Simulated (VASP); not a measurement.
These are r2SCAN meta-GGA with spin-orbit coupling, VASP's PBE PAW potentials (set 64) (plane waves; VASP 6.6.1) values and carry that method's errors.

Input for VASP

**KPOINTS**
```
Automatic mesh
0
Gamma
7 7 7
0 0 0
```

INCAR:
```
! general
SYSTEM    =Sb2Au
PREC      =Accurate
ENCUT     =400   ! plane-wave cut-off (eV)
LREAL     =.FALSE.
LASPH     =.TRUE.   ! aspherical one-centre terms

! electronic loop
EDIFF     =1E-6   ! SCF stop (eV)
NELM      =100   ! most electronic steps
ALGO      =Normal   ! blocked Davidson
LMAXMIX   =6
LMIXTAU   =.TRUE.

! smearing
ISMEAR    =0
SIGMA     =0.05   ! width (eV)

! functional
METAGGA   =R2SCAN
GGA_COMPAT=.FALSE.

! spin
MAGMOM    =9*0
LSORBIT   =.TRUE.

! output
LWAVE     =.FALSE.
LCHARG    =.FALSE.
```

**KPOINTS_OPT**
```
k-points along high-symmetry lines
8
Line-mode
Reciprocal
  0.000000   0.000000   0.000000 ! GAMMA
  0.500000   0.000000   0.500000 ! X

  0.500000   0.000000   0.500000 ! X
  0.625000   0.250000   0.625000 ! U

  0.375000   0.375000   0.750000 ! K
  0.000000   0.000000   0.000000 ! GAMMA

  0.000000   0.000000   0.000000 ! GAMMA
  0.500000   0.500000   0.500000 ! L

  0.500000   0.500000   0.500000 ! L
  0.500000   0.250000   0.750000 ! W

  0.500000   0.250000   0.750000 ! W
  0.500000   0.000000   0.500000 ! X
```

**POSCAR**
```
Sb2Au
1
    0.0000000000     3.4168840235     3.4168840235
    3.4168840235     0.0000000000     3.4168840235
    3.4168840235     3.4168840235     0.0000000000
Au Sb
1 2
Direct
  0.0000000000   0.0000000000   0.0000000000
  0.2500000000   0.2500000000   0.2500000000
  0.7500000000   0.7500000000   0.7500000000
```

POTCAR, in this order: Au Sb (PBE.64 set). Program: vasp_ncl.

Output

**OSZICAR**
```
       N       E                     dE             d eps       ncg     rms          rms(c)
DAV:   1     0.139347043218E+02    0.13935E+02   -0.73098E+03  1120   0.105E+03
DAV:   2    -0.100764317586E+03   -0.11470E+03   -0.11028E+03  1276   0.218E+02
DAV:   3    -0.107557659342E+03   -0.67933E+01   -0.66288E+01  1392   0.538E+01
DAV:   4    -0.107681219103E+03   -0.12356E+00   -0.12303E+00  1288   0.748E+00
DAV:   5    -0.107683035851E+03   -0.18167E-02   -0.18151E-02  1384   0.104E+00    0.831E+00
DAV:   6    -0.101923240195E+03    0.57598E+01   -0.67666E+00  1184   0.305E+01    0.900E+00
DAV:   7    -0.101925913710E+03   -0.26735E-02   -0.63052E-01  1192   0.884E+00    0.494E+00
DAV:   8    -0.101917299026E+03    0.86147E-02   -0.24370E-01  1128   0.463E+00    0.189E+00
DAV:   9    -0.101918748192E+03   -0.14492E-02   -0.66842E-02  1160   0.218E+00    0.394E-01
DAV:  10    -0.101930996368E+03   -0.12248E-01   -0.10624E-02  1164   0.117E+00    0.144E-01
DAV:  11    -0.101931922586E+03   -0.92622E-03   -0.62627E-03  1184   0.629E-01    0.440E-02
DAV:  12    -0.101932827729E+03   -0.90514E-03   -0.10592E-03  1152   0.251E-01    0.205E-02
DAV:  13    -0.101932823875E+03    0.38544E-05   -0.55256E-05  1252   0.646E-02    0.144E-02
DAV:  14    -0.101932836966E+03   -0.13091E-04   -0.26677E-05  1148   0.499E-02    0.892E-03
DAV:  15    -0.101932834524E+03    0.24418E-05   -0.25458E-06  1148   0.139E-02    0.441E-03
DAV:  16    -0.101932835887E+03   -0.13632E-05   -0.14789E-06   848   0.100E-02    0.118E-03
DAV:  17    -0.101932836110E+03   -0.22302E-06   -0.30625E-07   560   0.550E-03
   1 F= -.10193284E+03 E0= -.10193062E+03  d E =-.444188E-02  mag=     0.0000     0.0000     0.0000
       N       E                     dE             ncg
       N       E                     dE             ncg
       N       E                     dE             ncg
```

**OUTCAR**
```
------------------------ aborting loop because EDIFF is reached ----------------------------------------
  FORCE on cell =-STRESS in cart. coord.  units (eV):
  Direction    XX          YY          ZZ          XY          YZ          ZX
  --------------------------------------------------------------------------------------
  Total       -0.0695442     -0.0695442     -0.0695442      0.0000000      0.0000000      0.0000000
  in kB       -1.3965311     -1.3965311     -1.3965311      0.0000000      0.0000000      0.0000000
  external PRESSURE =      -1.3965311 kB  Pullay stress =       0.0000000 kB
  volume of cell :       79.78
      direct lattice vectors                 reciprocal lattice vectors
     0.000000000  3.416884024  3.416884024    -0.146332154  0.146332154  0.146332154
     3.416884024  0.000000000  3.416884024     0.146332154 -0.146332154  0.146332154
     3.416884024  3.416884024  0.000000000     0.146332154  0.146332154 -0.146332154
 POSITION                                       TOTAL-FORCE (eV/Angst)
 -----------------------------------------------------------------------------------
      0.00000      0.00000      0.00000         0.000000     -0.000000      0.000000
      1.70844      1.70844      1.70844         0.000000      0.000000      0.000000
      5.12533      5.12533      5.12533        -0.000000     -0.000000     -0.000000
 -----------------------------------------------------------------------------------
    total drift:                                0.000000     -0.000000     -0.000000
  FREE ENERGIE OF THE ION-ELECTRON SYSTEM (eV)
  ---------------------------------------------------
  free  energy   TOTEN  =      -101.9328361101 eV

  energy  without entropy=     -101.9283942324  energy(sigma->0) =     -101.93061517

 Ion:    1  E_soc:     -0.5645262

 Ion:    2  E_soc:     -0.1243744

 Ion:    3  E_soc:     -0.1243744
```
(Selected blocks of OUTCAR.)

The starting cell comes from an Sb2Au entry of the Crystallography Open Database that gives the fluorite structure (Fm-3m). Real AuSb2 has the pyrite structure (Pa-3), with Sb–Sb pairs, so the fluorite cell here is a hypothetical form. It was relaxed first, which changed the volume by +8 %; this is no measure of the functional's error for real AuSb2.
